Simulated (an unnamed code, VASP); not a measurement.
# SnIrOs in two plane-wave programs

One calculation is typed for both programs; each brings its own data sets. How far apart do they land? The cell is taken from a series of runs on this material, whose earlier steps may have relaxed, scaled, displaced or heated it; both programs get it as it stands.

Method: plane waves, with VASP 6.6.1 beside it; PBEsol, in the unnamed code.

## (1) The structure

It takes space group P-6m2 (No. 187, hexagonal). The conventional cell has a = 3.967 Å, b = 3.967 Å, c = 3.986 Å, α = 90.00°, β = 90.00°, γ = 120.00°. Nearest to Ir lie 6 Os at 3.04 Å and 6 Sn at 3.04 Å. Nearest to Os lie 3 Sn at 2.29 Å and 6 Ir at 3.04 Å. Sn has 3 Os at 2.29 Å and 6 Ir at 3.04 Å nearest. Farther neighbours are not listed.

## (2) the unnamed code: relaxation of cell and atoms, PBEsol

The unnamed code runs on its PAW soft_1 files.

The relaxed volume is the usual yardstick between codes: in a stiff, nearly cubic crystal its relative difference is about their pressure difference at one cell divided by the bulk modulus.

input.yaml reads:

```yaml
crystal:
  lattice:
    - [3.967, 0.0, 0.0]
    - [-1.9835, 3.435522777, 0.0]
    - [0.0, 0.0, 3.986]
  atoms:
    - { symbol: Ir, position: [0.666666667, 0.333333333, 0.0] }
    - { symbol: Os, position: [0.0, 0.0, 0.5] }
    - { symbol: Sn, position: [0.333333333, 0.666666667, 0.5] }
kpoints:
  mp_grid: { grid: [8, 8, 7] }
scf:
  occupations: { method: fermi_dirac, width: 0.05 }
hamiltonian:
  xc: pbesol
  pseudopotentials: { kind: paw, paw: { folder: soft_1 }, xc_functional: pbe }
relax:
  f_tol: 0.015
  max_steps: 70
  cell: {}
output:
  forces: true
  stress: true
```

Command:

```console
$ dft run input.yaml --threads 4 --pin off --max-ram 8192MiB --backend cpu --events-out ev --progress --plain --runs-dir out
```

Numbers of over 12 decimals in the logs are rounded to 6 here.

Log:

```text
Engine: dft, aarch64-unknown-linux-gnu
Pseudopotentials: kind: paw
Pseudopotential: Ir, paw, valence charge 17, recommended cutoff 420 eV (normal), soft_1/Ir.paw
Pseudopotential: Os, paw, valence charge 16, recommended cutoff 420 eV (normal), soft_1/Os.paw
Pseudopotential: Sn, paw, valence charge 14, recommended cutoff 420 eV (normal), soft_1/Sn.paw
Functional definition: PBEsol
  exchange = pbesol_x
  correlation = pbesol_c
Crystal: 3 atoms, lattice volume = 54.324 Å³
Basis set: ecut = 420 eV, 1081 PW (Γ), exchange–correlation on 54×54×54 points (8 copies of the dense FFT grid, shifted against one another)
Bands: 29, of which v1, the nominal top of the filled ones, is band 24 counted from 1 (23 counted from 0)
Symmetry: 12 space group operations
Space group: P-6m2 (ITA 187), of the structure as read, at distance tolerance 3.8e-5 Å
k-points: 40 of 448 (time reversal used)
Non-local potential: Ir, projectors of the file, l = 0: 3, l = 1: 2, l = 2: 2, l = 3: 1
Non-local potential: Os, projectors of the file, l = 0: 3, l = 1: 2, l = 2: 2, l = 3: 1
Non-local potential: Sn, projectors of the file, l = 0: 2, l = 1: 2, l = 2: 2, l = 3: 1
PAW form: soft (Blöchl's): semilocal exchange-correlation on the pseudo side does not see the compensation charge
PAW frozen core: Ir, regenerated for the run's functional, and the local potential with it (the file was generated under x = pbe(κ = 0.804, μ = 0.219515), c = pbe(β = 0.066725))
PAW frozen core: Os, regenerated for the run's functional, and the local potential with it (the file was generated under x = pbe(κ = 0.804, μ = 0.219515), c = pbe(β = 0.066725))
PAW frozen core: Sn, regenerated for the run's functional, and the local potential with it (the file was generated under x = pbe(κ = 0.804, μ = 0.219515), c = pbe(β = 0.066725))
PAW one-centre angular grid: Ir, 590 points (default); XC on 64 Gauss nodes
PAW one-centre angular grid: Os, 590 points (default); XC on 64 Gauss nodes
PAW one-centre angular grid: Sn, 590 points (default); XC on 64 Gauss nodes
Initial density: superposition of atomic densities (chi_scale 0.1, normalization cell, long waves kept (reshape's long-wave potential 0.00 eV rms))
Initial wavefunctions: pseudopotential atomic-orbital guess
Functional: x = pbesol(κ = 0.804, μ = 0.123457), c = pbesol(β = 0.046)
SCF iter   1: F=—  HF=-28997.620306 eV  |F-HF|=—  |Δ(HF+E_count)|=         —  Δρ=6.70e-2  dr2=4.75e0  ethr=3.10e-3  ⟨swp⟩=6.0  Hψ=4958  notcnv=0
preconditioner: auto → Kerker (q_TF=auto, 2.663 Å⁻¹)  [metal: Δε(μ)=0.042 eV  Ē_g=12.640 eV  σ=0.050 eV  W_gap=0.20  n_scr=20 (ndim 8)  ℏωp=28.1 eV  f_vac=0.000  D(μ)=2.04/eV (n_scr^D=20)]
SCF iter   2: F=—  HF=-28997.278165 eV  |F-HF|=—  |Δ(HF+E_count)|=   3.42e-1  Δρ=3.78e-2  dr2=1.55e0  ethr=3.10e-3  ⟨swp⟩=2.0  Hψ=1639  notcnv=0  defer=4
SCF iter   3: F=—  HF=-28997.074617 eV  |F-HF|=—  |Δ(HF+E_count)|=   2.04e-1  Δρ=4.32e-3  dr2=1.58e-2  ethr=3.10e-3  ⟨swp⟩=2.0  Hψ=1379  notcnv=0  defer=4
SCF iter   4: F=—  HF=-28997.072275 eV  |F-HF|=—  |Δ(HF+E_count)|=   2.34e-3  Δρ=1.61e-3  dr2=1.91e-3  ethr=3.37e-5  ⟨swp⟩=2.0  Hψ=2077  notcnv=0  defer=5
SCF iter   5: F=—  HF=-28997.071792 eV  |F-HF|=—  |Δ(HF+E_count)|=   4.83e-4  Δρ=5.82e-4  dr2=2.80e-4  ethr=4.07e-6  ⟨swp⟩=2.1  Hψ=1490  notcnv=0  defer=5
SCF iter   6: F=—  HF=-28997.071731 eV  |F-HF|=—  |Δ(HF+E_count)|=   6.07e-5  Δρ=1.30e-4  dr2=1.13e-5  ethr=5.95e-7  ⟨swp⟩=2.3  Hψ=1573  notcnv=0  defer=5
SCF iter   7: F=—  HF=-28997.071728 eV  |F-HF|=—  |Δ(HF+E_count)|=   2.93e-6  Δρ=3.51e-5  dr2=6.72e-7  ethr=2.40e-8  ⟨swp⟩=2.0  Hψ=1752  notcnv=0  defer=5
SCF iter   8: F=—  HF=-28997.071728 eV  |F-HF|=—  |Δ(HF+E_count)|=   1.96e-7  Δρ=1.19e-5  dr2=1.07e-7  ethr=2.13e-10  ⟨swp⟩=5.0  Hψ=4258  notcnv=0
SCF iter   9: F=-28997.071728 eV  HF=-28997.071728 eV  |F-HF|=3.33e-9  |Δ(HF+E_count)|=   3.68e-8  Δρ=3.05e-6  dr2=6.47e-9  ethr=2.13e-10  ⟨swp⟩=4.5  Hψ=3834  notcnv=0
SCF 1 converged in 9 iterations: F = -28997.071728 eV  dr2 = 6.47e-9
  greatest PAW one-centre occupation: 1.000 electrons in one spin orbital (limit 2), on the Ir atom at site 0 (counted from 0), in its partial waves of l = 0
relax step   1: F+E_penalty+E_count = -28997.07172778 eV  Δ(F+E_penalty+E_count) = +0.000e0 eV  max|allowed force component| = 7.401e-17 eV/Å  Δτ_max = 0.0000 Å  P = +19.962 GPa  Ω = 54.324 Å³  (9 SCF iters, dr2 threshold 1.00e-7 eV, accepted)
[...]
relax step  10: F+E_penalty+E_count = -29000.77979100 eV  Δ(F+E_penalty+E_count) = -5.199e-3 eV  max|allowed force component| = 2.282e-16 eV/Å  Δτ_max = 0.0000 Å  P = +0.224 GPa  Ω = 48.528 Å³  stress off target by 3.59e-1 GPa  SCF on the basis re-selected at this cell (its energy is not comparable with the rows above)  (6 SCF iters)
[...]
relax step  11: F+E_penalty+E_count = -29000.77986046 eV  Δ(F+E_penalty+E_count) = -6.946e-5 eV  max|allowed force component| = 1.249e-16 eV/Å  Δτ_max = 0.0000 Å  P = -0.014 GPa  Ω = 48.569 Å³  energy of the carried Pulay correction = -1.180e-5 eV  (6 SCF iters, dr2 threshold 3.00e-7 eV, accepted)
[...]
relax step  12: F+E_penalty+E_count = -29000.77986729 eV  Δ(F+E_penalty+E_count) = -6.829e-6 eV  max|allowed force component| = 1.858e-16 eV/Å  Δτ_max = 0.0000 Å  P = -0.014 GPa  Ω = 48.569 Å³  stress off target by 3.17e-2 GPa  SCF on the basis re-selected at this cell (its energy is not comparable with the rows above)  (8 SCF iters)
basis re-selected at this cell: Δ(F+E_penalty+E_count) = -6.829e-6 eV, ΔP = -0.000 GPa vs the last step (what re-selecting the basis moved, of the pressure what is left beyond the Pulay correction that the steps carried, after the strain that the cell walked since its last selection, with what the two solves' SCF thresholds leave and, on support functions, any second-order correction that the steps lacked; it is no m [...]
SCF converged after 8 iterations
Free energy (F): -29000.779867 eV
Harris-Foulkes:  -29000.779867 eV  (|F-HF|=3.64e-12)
Internal energy: -29000.740409 eV  (E = F + TS)
E sigma→0 (E₀):  -29000.760138 eV
Entropy (-TS):   -0.039458 eV (-13.153 meV/atom)
Fermi energy:    21.063344 eV
--- Per-component energies (eV) ---
  E_band       = -226.242868
  E_kinetic    = 1207.429107
  E_local      = -2987.976811  (includes V_loc(G=0)·N_el)
  E_nonlocal   = 542.368264
  E_hartree    = 1229.234872
  E_xc         = -586.980294
  E_vxc        = -583.705782  (∫ρ·V_xc dr)
  E_paw        = -22343.730789  (= ΣΔE_a)
  E_vpaw       = -862.828518  (= ΣTr[D̂ρ^β])
  E_aug_tail   = 0.001128  (compensation charges beyond the density's cutoff)
  E_ewald      = -6061.884072
  E_core_change = 0.798185  (= ΣΔE_core)
  E_smearing   = -0.039458  (= −TS)
  E_closure    = 0.000000  (closes the sum)
  Σ components = -29000.779867   (vs F -29000.779867, Δ=0.00e0)
--- Forces (eV/Å), atoms counted from 1 ---
  atom   1  Ir    -0.00000000     0.00000000     0.00000000
  atom   2  Os    -0.00000000    -0.00000000     0.00000000
  atom   3  Sn     0.00000000    -0.00000000     0.00000000
  max |Σ_I F_I| component: 1.09e-16 eV/Å
--- Stress (GPa, compression-positive) ---
       -0.004535       0.000000      -0.000000
       -0.000000      -0.004535      -0.000000
       -0.000000      -0.000000      -0.031732
  P = ⅓ Tr σ = -0.0136 GPa (-0.136 kbar)
--- Relaxed structure (10 steps of the walk, 10 accepted, 2 SCFs on fresh bases) ---
  F+E_penalty+E_count = -29000.77986729 eV   max|allowed force component| = 1.858e-16 eV/Å   (the final SCF, on the basis selected at the relaxed cell)
  cell:  # Å, volume = 48.5689 Å³
    - [4.453592, 0.0, 0.0]
    - [-2.226796, 3.856924, 0.0]
    - [0.0, 0.0, 2.827527]
  atoms:
    - { symbol: Ir, position: [0.666667, 0.333333, 0.0] }
    - { symbol: Os, position: [0, 0, 0.5] }
    - { symbol: Sn, position: [0.333333, 0.666667, 0.5] }
```

It took 17 s on 4 threads of Arm Neoverse V2, shared host; peak memory 0.48 GiB.

In the SCF lines HF is the Harris–Foulkes energy and dr2 the Hartree energy of the density residual, in eV; the loop may stop once dr2 is under the threshold and the program's other checks hold. Hψ counts applications of the Hamiltonian.

## (3) VASP: relaxation of cell and atoms, PBEsol

The same cell, functional, mesh and smearing now go to VASP, with its own data sets.

Lines of VASP's logs that name or quote its potential files are left out.

INCAR reads:

```
  PREC = Accurate
  ENCUT = 600
  EDIFF = 1E-6
  ISMEAR = -1
  SIGMA = 0.05
  LREAL = F
  LASPH = T
  NELM = 100
  ALGO = Normal
  ISIF = 3
  LWAVE = F
  LCHARG = F
  GGA = PS
  IBRION = 2
  NSW = 90
  EDIFFG = -0.015
```

POSCAR reads:

```
SnIrOs
1.0
    3.9670000000      0.0000000000      0.0000000000
   -1.9835000000      3.4355227770      0.0000000000
    0.0000000000      0.0000000000      3.9860000000
Ir Os Sn
1 1 1
Direct
    0.6666666670      0.3333333330      0.0000000000
    0.0000000000      0.0000000000      0.5000000000
    0.3333333330      0.6666666670      0.5000000000
```

KPOINTS reads:

```
regular mesh
0
Gamma
  8 8 7
```

The projector-augmented-wave data sets are Ir, Os and Sn_d (PBE family, release 64).

Command:

```console
$ mpirun -np 1 vasp_std > vasp.out
```

Log:

```text
[banner, memory and clock lines left out]
POSCAR found type information on POSCAR IrOsSn
 POSCAR found :  3 types and       3 ions
|                                                                             |
|                                                                             |
|     You enforced a specific xc type in the INCAR file but a different       |
|     [... a line on the potential file left out ...]
|     I HOPE YOU KNOW WHAT YOU ARE DOING!                                     |
|                                                                             |

 LDA part: xc-table for (Slater+PW92), standard interpolation
 POSCAR, INCAR and KPOINTS ok, starting setup
 FFT: planning ... GRIDC
 FFT: planning ... GRID_SOFT
 FFT: planning ... GRID
 WAVECAR not read
 entering main loop
N       E                     dE             d eps       ncg     rms          rms(c)
DAV:   1     0.323159547860E+03    0.32316E+03   -0.16118E+04  1523   0.243E+03
DAV:   2     0.172305705853E+02   -0.30593E+03   -0.29591E+03  1520   0.599E+02
DAV:   3    -0.195930954239E+02   -0.36824E+02   -0.33817E+02  1745   0.187E+02
DAV:   4    -0.221656179641E+02   -0.25725E+01   -0.23702E+01  1818   0.471E+01
DAV:   5    -0.222555317402E+02   -0.89914E-01   -0.89477E-01  1951   0.835E+00    0.179E+01
DAV:   6    -0.231095017201E+02   -0.85397E+00   -0.20728E+01  2078   0.371E+01    0.161E+01
DAV:   7    -0.208890261859E+02    0.22205E+01   -0.80666E+00  2150   0.284E+01    0.574E+00
DAV:   8    -0.208284151496E+02    0.60611E-01   -0.43799E-01  1750   0.669E+00    0.286E+00
DAV:   9    -0.208126053102E+02    0.15810E-01   -0.44483E-02  2153   0.212E+00    0.488E-01
DAV:  10    -0.208123415940E+02    0.26372E-03   -0.81138E-03  2036   0.131E+00    0.152E-01
DAV:  11    -0.208120894376E+02    0.25216E-03   -0.11338E-03  2089   0.351E-01    0.569E-02
DAV:  12    -0.208120877846E+02    0.16530E-05   -0.83661E-05  1730   0.874E-02    0.178E-02
DAV:  13    -0.208120858178E+02    0.19667E-05   -0.10179E-05  2054   0.446E-02    0.780E-03
DAV:  14    -0.208120861514E+02   -0.33360E-06   -0.12353E-06   964   0.140E-02
   1 F= -.20812086E+02 E0= -.20799700E+02  d E =-.208121E+02
[... from here on, the cycles between the ionic steps are left out ...]
   2 F= -.20869592E+02 E0= -.20840868E+02  d E =-.575054E-01
   3 F= -.22246305E+02 E0= -.22226918E+02  d E =-.143422E+01
   4 F= -.22260218E+02 E0= -.22241543E+02  d E =-.144813E+01
   5 F= -.24412263E+02 E0= -.24394199E+02  d E =-.215205E+01
   6 F= -.24518342E+02 E0= -.24498481E+02  d E =-.225812E+01
   7 F= -.24516764E+02 E0= -.24497141E+02  d E =-.225655E+01
   8 F= -.24504932E+02 E0= -.24484668E+02  d E =0.118321E-01
   9 F= -.24519436E+02 E0= -.24499625E+02  d E =-.267242E-02
  10 F= -.24519436E+02 E0= -.24499629E+02  d E =-.267219E-02
       N       E                     dE             d eps       ncg     rms          rms(c)
DAV:   1    -0.245198462976E+02   -0.41055E-03   -0.14425E-02  1582   0.107E+00    0.953E-02
DAV:   2    -0.245196496366E+02    0.19666E-03   -0.80930E-04  2080   0.325E-01    0.778E-02
DAV:   3    -0.245195703802E+02    0.79256E-04   -0.44639E-04  2063   0.232E-01    0.479E-02
DAV:   4    -0.245195019010E+02    0.68479E-04   -0.14080E-04  1977   0.132E-01    0.112E-02
DAV:   5    -0.245195014333E+02    0.46769E-06   -0.13720E-05  1585   0.349E-02    0.446E-03
DAV:   6    -0.245195011223E+02    0.31102E-06   -0.55579E-07   874   0.974E-03
  11 F= -.24519501E+02 E0= -.24499650E+02  d E =-.652053E-04
[... lines that VASP prints between these steps are left out, but for these:]
 ZBRENT: interpolating
 ZBRENT: extrapolating
 ZBRENT: bracketing found
 ZBRENT: accuracy reached
 ZBRENT: interpolating
 ZBRENT: accuracy reached
 reached required accuracy - stopping structural energy minimisation
```

Hardware: 1 MPI rank of an x86-64 processor (model not recorded), shared host.

(Part 1 of 2 ends here.)

[Lines on the potential files, build, host, timing and source positions are cut from VASP's logs without a mark.]

[Logs are printed without paths, hosts, clocks, repeated set-up lines and the standing remarks that a program may print on its own settings, such as how far it seeks lower states.]

[Hosts, paths, dates, database ids (printed as entryN), source tags and the programs' standing remarks are cut or masked in the printed files.]

[VASP runs that did not converge can be left out without a line of their own.]
